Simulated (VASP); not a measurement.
All values below come from r2SCAN meta-GGA, VASP's PBE PAW potentials (set 64) (plane waves; VASP). For the first row: Settings: 400 eV cut-off, 9×9×2 Γ-centred mesh, tetrahedra with Blöchl corrections, potentials Mo_sv Se.

```json
[
 {"system": "MoSe₂ (2H layered)", "energy (eV/atom)": "-18.9816"},
 {"system": "Mo (bcc)", "energy (eV/atom)": "-26.0787"},
 {"system": "Se (trig)", "energy (eV/atom)": "-14.3080"}
]
```

The references are the elements' solids at the same level; no temperature or zero-point terms are added.

Question: What is the formation energy per atom of MoSe2?

Answer: The references average (2×(-26.0787) + 4×(-14.3080))/6 = -18.2316 eV, so the formation energy is -18.9816 − (-18.2316) = -0.750 eV/atom.
